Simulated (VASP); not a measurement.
# GeBr2 in VASP: single point with PBE

Aim: the single point of GeBr2 with PBE.

Program: VASP 6.6.1. These are calculated values, not measurements. Logs are shortened: lines on timing, memory, paths and dates and some standing lists are left out, and cuts for length are marked.

## (1) The cell of the first run

The typed cell holds 3 atoms: a = 3.754 Å, b = 3.754 Å, c = 6.081 Å, α = 90.00°, β = 90.00°, γ = 60.00°.

## (2) Single point, PBE

Contents of INCAR:

```
SYSTEM = GeBr2
  ALGO = Normal
  EDIFF = 1E-6
  ENCUT = 500
  GGA = PE
  GGA_COMPAT = .False.
  ISIF = 2
  ISMEAR = -1
  ISYM = 0
  LASPH = .True.
  LCHARG = .False.
  LREAL = .False.
  LWAVE = .False.
  NBANDS = 21
  NELM = 120
  PREC = Accurate
  SIGMA = 0.01
```

Contents of KPOINTS:

```
Automatic mesh
0
Gamma
  6 6 3
  0.5 0.5 0.5
```

Contents of POSCAR:

```
GeBr2
1.0
    1.8770410000      3.2511260000      0.0000000000
   -1.8770410000      3.2511260000      0.0000000000
    0.0000000000      0.0000000000      6.0810680000
Ge Br
1 2
Direct
    0.0000000000      0.0000000000      0.0000000000
    0.3333000000      0.3334000000      0.2500000000
    0.3334000000      0.3333000000      0.7500000000
```

Potentials or basis: VASP PAW PBE potentials, release 64 (Ge_d, Br).

The run is started by

```sh
> cat potpaw_PBE.64/Ge_d/POTCAR potpaw_PBE.64/Br/POTCAR > POTCAR
> mpirun -np 1 vasp_std > vasp.out
```

OUTCAR:

```text
SYSTEM = GeBr2
   EDIFF = 1E-6
   ENCUT = 500
   GGA = PE
   ISIF = 2
   ISMEAR = -1
   ISYM = 0
   LASPH = .True.
   LREAL = .False.
   NELM = 120
   PREC = Accurate

 ion  position               nearest neighbor table
   1  0.000  0.000  0.000-   2 2.65   3 2.65   2 2.65   3 2.65   2 2.65   3 2.65
   2  0.333  0.333  0.250-   1 2.65   1 2.65   1 2.65
   3  0.333  0.333  0.750-   1 2.65   1 2.65   1 2.65

IMPORTANT INFORMATION: All symmetrisations will be switched off!
NOSYMM: (Re-)initialisation of all symmetry stuff for point group C_1.

----------------------------------------------------------------------------------------

                                     Primitive cell

  volume of cell :      74.2194

  direct lattice vectors                    reciprocal lattice vectors
     1.877041000  3.251126000  0.000000000     0.266376707  0.153792871  0.000000000
    -1.877041000  3.251126000  0.000000000    -0.266376707  0.153792871  0.000000000
     0.000000000  0.000000000  6.081068000     0.000000000  0.000000000  0.164444798

  length of vectors
     3.754078207  3.754078207  6.081068000     0.307585430  0.307585430  0.164444798

  position of ions in fractional coordinates (direct lattice)
     0.000000000  0.000000000  0.000000000
     0.333300000  0.333400000  0.250000000
     0.333400000  0.333300000  0.750000000

  ion indices of the primitive-cell ions
   primitive index   ion index
                 1           1
                 2           2
                 3           3

----------------------------------------------------------------------------------------

 KPOINTS: Automatic mesh

Automatic generation of k-mesh.
 Grid dimensions read from file:
 generate k-points for:    6    6    3

 Generating k-lattice:

  Cartesian coordinates                     Fractional coordinates (reciprocal lattice)
     0.044396118  0.025632145  0.000000000     0.166666667 -0.000000000  0.000000000
    -0.044396118  0.025632145  0.000000000    -0.000000000  0.166666667  0.000000000
     0.000000000  0.000000000  0.054814933     0.000000000  0.000000000  0.333333333

  Length of vectors
     0.051264238  0.051264238  0.054814933

  Shift w.r.t. Gamma in fractional coordinates (k-lattice)
     0.500000000  0.500000000  0.500000000

 Subroutine IBZKPT returns following result:
 ===========================================

 Found    162 irreducible k-points:

 Following reciprocal coordinates:
            Coordinates               Weight
  0.083333  0.083333  0.166667      2.000000
  0.000000  0.083333  0.166667      2.000000
 -0.083333 -0.000000  0.166667      2.000000
 -0.083333 -0.083333  0.166667      2.000000
 -0.000000 -0.083333  0.166667      2.000000
  0.083333  0.000000  0.166667      2.000000
[... 16 lines left out ...]
 -0.333333 -0.416667  0.166667      2.000000
  0.083333 -0.333333  0.166667      2.000000
 [... further k-points ...]
   k-points           NKPTS =    162   k-points in BZ     NKDIM =    162   number of bands    NBANDS=     21
   number of dos      NEDOS =    301   number of ions     NIONS =      3
   total plane-waves  NPLWV =  37632
   dimension x,y,z NGX =    28 NGY =   28 NGZ =   48
   dimension x,y,z NGXF=    56 NGYF=   56 NGZF=   96
   ions per type =               1   2
   NGX,Y,Z   is equivalent  to a cutoff of  12.40, 12.40, 13.12 a.u.
   NGXF,Y,Z  is equivalent  to a cutoff of  24.80, 24.80, 26.24 a.u.
 SYSTEM =  GeBr2
   PREC   = accura    normal or accurate (medium, high low for compatibility)
   ISTART =      0    job   : 0-new  1-cont  2-samecut
   ICHARG =      2    charge: 1-file 2-atom 10-const
   ISPIN  =      1    spin polarized calculation?
   LNONCOLLINEAR =      F non collinear calculations
   LSORBIT =      F    spin-orbit coupling
   LASPH  =      T    aspherical Exc in radial PAW
   ENCUT  =  500.0 eV  36.75 Ry    6.06 a.u.   6.84  6.84 11.09*2*pi/ulx,y,z
   NELM   =    120;   NELMIN=  2; NELMDL= -5     # of ELM steps
   EDIFF  = 0.1E-05   stopping-criterion for ELM
   LREAL  =      F    real-space projection
   EDIFFG = 0.1E-04   stopping-criterion for IOM
   NSW    =      0    number of steps for IOM
   IBRION =     -1    ionic relax: 0-MD 1-quasi-New 2-CG
   NFREE  =      0    steps in history (QN), initial steepest desc. (CG)
   ISIF   =      2    stress and relaxation
   ISYM   =      0    0-nonsym 1-usesym 2-fastsym
   POTIM  = 0.5000    time-step for ionic-motion
   TEBEG  =    0.0;   TEEND  =   0.0 temperature during run
   PSTRESS=    0.0 pullay stress
   NELECT =      28.0000    total number of electrons
   NUPDOWN=      -1.0000    fix difference up-down
   EMIN   =  10.00;   EMAX   =-10.00  energy-range for DOS
   EFERMI =   0.00;   METHOD = LEGACY
   ISMEAR =    -1;   SIGMA  =   0.01  broadening in eV -4-tet -1-fermi 0-gaus
   EFERMI_NEDOS =   21; number of points for ismear=-14 and -15
   IALGO  =     38    algorithm
   IMIX   =      4    mixing-type and parameters
     AMIX     =   0.40;   BMIX     =  1.00
     AMIX_MAG =   1.60;   BMIX_MAG =  1.00
  volume/ion in A,a.u.               =      24.74       166.95
  Fermi-wavevector in a.u.,A,eV,Ry     =   1.182919  2.235393 19.038599  1.399298
  Thomas-Fermi vector in A             =   2.319164
   LORBIT       =      0    0 simple, 1 ext, 2 COOP (PROOUT), +10 PAW based schemes
   GGA     = PE    functional components
   LHFCALC =     F    Hartree Fock is set to
   AEXX    =    0.0000 exact exchange contribution
   IVDW    =     0    specifies the selected vdW correction
   LEPSILON=     F    determine dielectric tensor
   LRPA    =     F    only Hartree local field effects (RPA)
 non-spin polarized calculation
  energy-cutoff  :      500.00
  volume of cell :       74.22
 maximum number of plane-waves:      1896
   NGX = 13   NGY = 13   NGZ = 23

 number of electron      28.0000003 magnetization

 Free energy of the ion-electron system (eV)
  ---------------------------------------------------
  ext. energy  EPLUGINS =         0.00000000
  ---------------------------------------------------
  free energy    TOTEN  =        -8.05554445 eV

  energy without entropy =       -8.05554445  energy(sigma->0) =       -8.05554445

 E-fermi :   3.6213     XC(G=0):  -9.2484

 val. band max:        3.3308775625   @ k =  -0.2500   0.2500   0.5000
 cond. band min:       5.4345446065   @ k =  -0.4167  -0.4167   0.1667
 fundamental gap:      2.1036670440
 Fermi energy:         3.6213417683

 k-point     1 :       0.0833    0.0833    0.1667
  band No.  band energies     occupation
      1     -21.0838      2.00000
      2     -21.0826      2.00000
      3     -21.0581      2.00000
      4     -21.0573      2.00000
      5     -21.0501      2.00000
      6     -12.9850      2.00000
[... 13 lines left out ...]
     20      11.7581      0.00000
     21      12.2901      0.00000

 k-point     2 :       0.0000    0.0833    0.1667
  band No.  band energies     occupation
      1     -21.0838      2.00000
      2     -21.0826      2.00000
      3     -21.0581      2.00000
      4     -21.0574      2.00000
      5     -21.0501      2.00000
      6     -12.9850      2.00000
[... 13 lines left out ...]
     20      11.7580      0.00000
     21      12.2906      0.00000

 k-point     3 :      -0.0833   -0.0000    0.1667
  band No.  band energies     occupation
      1     -21.0838      2.00000
      2     -21.0826      2.00000
      3     -21.0581      2.00000
      4     -21.0574      2.00000
      5     -21.0501      2.00000
      6     -12.9850      2.00000
[... 13 lines left out ...]
     20      11.7580      0.00000
     21      12.2902      0.00000

 k-point     4 :      -0.0833   -0.0833    0.1667
  band No.  band energies     occupation
      1     -21.0838      2.00000
      2     -21.0826      2.00000
      3     -21.0581      2.00000
      4     -21.0573      2.00000
      5     -21.0501      2.00000
      6     -12.9850      2.00000
[... 13 lines left out ...]
     20      11.7581      0.00000
     21      12.2902      0.00000

 k-point     5 :      -0.0000   -0.0833    0.1667
  band No.  band energies     occupation
      1     -21.0838      2.00000
      2     -21.0826      2.00000
      3     -21.0581      2.00000
      4     -21.0574      2.00000
      5     -21.0501      2.00000
      6     -12.9850      2.00000
[... 13 lines left out ...]
     20      11.7576      0.00000
     21      12.2905      0.00000

 k-point     6 :       0.0833    0.0000    0.1667
  band No.  band energies     occupation
      1     -21.0838      2.00000
      2     -21.0826      2.00000
      3     -21.0581      2.00000
      4     -21.0574      2.00000
      5     -21.0501      2.00000
      6     -12.9850      2.00000
[... 13 lines left out ...]
     20      11.7576      0.00000
     21      12.2905      0.00000

 k-point     7 :       0.2500    0.0833    0.1667
  band No.  band energies     occupation
      1     -21.0852      2.00000
      2     -21.0787      2.00000
      3     -21.0623      2.00000
      4     -21.0582      2.00000
      5     -21.0477      2.00000
      6     -12.7314      2.00000
[... 13 lines left out ...]
     20      11.8536      0.00000
     21      12.2343      0.00000
[... 291 lines left out ...]
      1     -21.0874      2.00000
      2     -21.0734      2.00000
      3     -21.0679      2.00000
      4     -21.0593      2.00000
      5     -21.0444      2.00000
      6     -12.3291      2.00000
[... 13 lines left out ...]
     20      12.6507      0.00000
     21      13.1348      0.00000

 k-point    21 :      -0.0833    0.3333    0.1667
  band No.  band energies     occupation
      1     -21.0874      2.00000
      2     -21.0734      2.00000
      3     -21.0679      2.00000
      4     -21.0593      2.00000
      5     -21.0444      2.00000
      6     -12.3291      2.00000
[... 13 lines left out ...]
     20      12.6506      0.00000
     21      13.1347      0.00000

 k-point    22 :      -0.4167   -0.0833    0.1667
  band No.  band energies     occupation
      1     -21.0874      2.00000
      2     -21.0734      2.00000
      3     -21.0679      2.00000
      4     -21.0593      2.00000
      5     -21.0444      2.00000
      6     -12.3291      2.00000
[... 13 lines left out ...]
     20      12.6503      0.00000
     21      13.1347      0.00000

 k-point    23 :      -0.3333   -0.4167    0.1667
  band No.  band energies     occupation
      1     -21.0874      2.00000
      2     -21.0734      2.00000
      3     -21.0679      2.00000
      4     -21.0593      2.00000
      5     -21.0444      2.00000
      6     -12.3291      2.00000
[... 13 lines left out ...]
     20      12.6503      0.00000
     21      13.1349      0.00000

 k-point    24 :       0.0833   -0.3333    0.1667
  band No.  band energies     occupation
      1     -21.0874      2.00000
      2     -21.0734      2.00000
      3     -21.0679      2.00000
      4     -21.0593      2.00000
      5     -21.0444      2.00000
      6     -12.3291      2.00000
[... 13 lines left out ...]
     20      12.6504      0.00000
     21      13.1349      0.00000

 [... further k-points ...]

------------------------ aborting loop because EDIFF is reached ----------------------------------------

  FORCE on cell =-STRESS in cart. coord.  units (eV):
  Direction    XX          YY          ZZ          XY          YZ          ZX
  --------------------------------------------------------------------------------------
  -------------------------------------------------------------------------------------
  Total        5.1518475      5.1512497     12.2570358      0.0000000      0.0000002      0.0021618
  in kB      111.2131550    111.2002509    264.5931655      0.0000003      0.0000047      0.0466679
  external PRESSURE =     162.3355238 kB  Pullay stress =       0.0000000 kB

 VOLUME and BASIS-vectors are now :
 -----------------------------------------------------------------------------
  energy-cutoff  :      500.00
  volume of cell :       74.22
      direct lattice vectors                 reciprocal lattice vectors
     1.877041000  3.251126000  0.000000000     0.266376707  0.153792871  0.000000000
    -1.877041000  3.251126000  0.000000000    -0.266376707  0.153792871  0.000000000
     0.000000000  0.000000000  6.081068000     0.000000000  0.000000000  0.164444798

 POSITION                                       TOTAL-FORCE (eV/Angst)
 -----------------------------------------------------------------------------------
      0.00000      0.00000      0.00000         0.000000      0.000397     -0.000001
     -0.00019      2.16753      1.52027         0.000347     -0.000199      1.775037
      0.00019      2.16753      4.56080        -0.000348     -0.000199     -1.775036
 -----------------------------------------------------------------------------------
    total drift:                                0.000000      0.000001      0.000000

  FREE ENERGIE OF THE ION-ELECTRON SYSTEM (eV)
  ---------------------------------------------------
  free  energy   TOTEN  =        -8.0555444538 eV

  energy  without entropy=       -8.0555444538  energy(sigma->0) =       -8.05554445
```

Run time: 3.1 min. Hardware: 1 thread of Intel Xeon 8481C, shared host; peak memory 0.34 GiB.

Results:

| Property | Result |
| --- | --- |
| Free energy | -8.0555 eV |
| Pressure | 16.2 GPa |
| Largest force | 1.775 eV/Å |
| Band gap on the k mesh | 2.10 eV (least direct gap 2.70 eV) |

Forces in eV/Å, atoms in the order of the input:
```
Ge   0.000  0.000  0.000
Br   0.000  0.000  1.775
Br   0.000  0.000 -1.775
```

Stress tensor (GPa, compression positive):
```
11.12  0.00  0.00
 0.00 11.12  0.00
 0.00  0.00 26.46
```

Levels at points of the mesh, in eV from the valence-band top:
| k point | band 10 | band 11 | band 12 | band 13 | band 14 | band 15 | band 16 | band 17 | band 18 | band 19 |
| --- | --- | --- | --- | --- | --- | --- | --- | --- | --- | --- |
| (0.08, 0.08, 0.17) | -2.88 | -2.16 | -1.70 | -1.62 | -0.66 | 2.82 | 3.14 | 3.15 | 7.02 | 8.23 |

Caveat: the stress differs along the axes, from 11 to 26 GPa; a shifted mesh leaves out Γ, where band edges can lie; forces of over 1 eV/Å act on the atoms, so gaps and moduli don't describe the material at rest. A k mesh can miss the band edges.
